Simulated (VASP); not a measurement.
Here is the system:

```
PbTe
1.0
    4.64411     0.00000     0.00000
    0.00000     6.56776     0.00000
    0.00000     0.00000    24.53842
Te Pb
4 4
Direct
  0.50000   0.00000   0.45269
  0.00000   0.50000   0.35806
  0.50000   0.00000   0.64194
  0.00000   0.50000   0.54731
  0.00000   0.00000   0.35806
  0.50000   0.50000   0.45269
  0.00000   0.00000   0.54731
  0.50000   0.50000   0.64194
```

Method: PBE GGA, VASP's PBE PAW potentials (set 64) (plane waves; VASP). Run with PREC = Normal, EDIFF = 1E-5, 400 eV cut-off, 5×3×1 Γ-centred mesh, Gaussian smearing of 0.050 eV, potentials Te Pb_d.

**Question.** The ions are relaxed. Which structure does the run end with?

**Answer.** 
```
PbTe
1.0
    4.64411     0.00000     0.00000
    0.00000     6.56776     0.00000
    0.00000     0.00000    24.53842
Te Pb
4 4
Cartesian
  2.32205   0.00000  11.03815
  0.00000   3.28388   8.63989
  2.32205   0.00000  15.89853
  0.00000   3.28388  13.50027
  0.00000   0.00000   9.00645
  2.32205   3.28388  10.70344
  0.00000   0.00000  13.83498
  2.32205   3.28388  15.53197
```

**Question.** How much energy does the relaxation gain?

**Answer.** The energy (σ→0) changes by -73.2 meV/atom, in 13 ionic steps.

| step | E(σ→0) (eV) | max force (eV/Å) | pressure (GPa) | volume (Å³) |
|---|---|---|---|---|
| 1 | -28.7638 | 0.918 | -0.73 | 748.46 |
| 2 | -28.9691 | 0.779 | -0.63 | 748.46 |
| 3 | -29.2792 | 0.239 | -0.07 | 748.46 |
| 4 | -29.2796 | 0.206 | -0.03 | 748.46 |
| 5 | -29.2897 | 0.137 | -0.04 | 748.46 |
| 6 | -29.2982 | 0.197 | -0.04 | 748.46 |
| 7 | -29.2989 | 0.234 | -0.04 | 748.46 |
| 8 | -29.3081 | 0.208 | -0.07 | 748.46 |
| 9 | -29.3295 | 0.128 | -0.16 | 748.46 |
| 10 | -29.3457 | 0.113 | -0.31 | 748.46 |
| 11 | -29.3485 | 0.055 | -0.22 | 748.46 |
| 12 | -29.3491 | 0.031 | -0.24 | 748.46 |
| 13 | -29.3491 | 0.029 | -0.25 | 748.46 |

The cell is a thin slab with vacuum, built from PbTe (rock salt): (110) face.
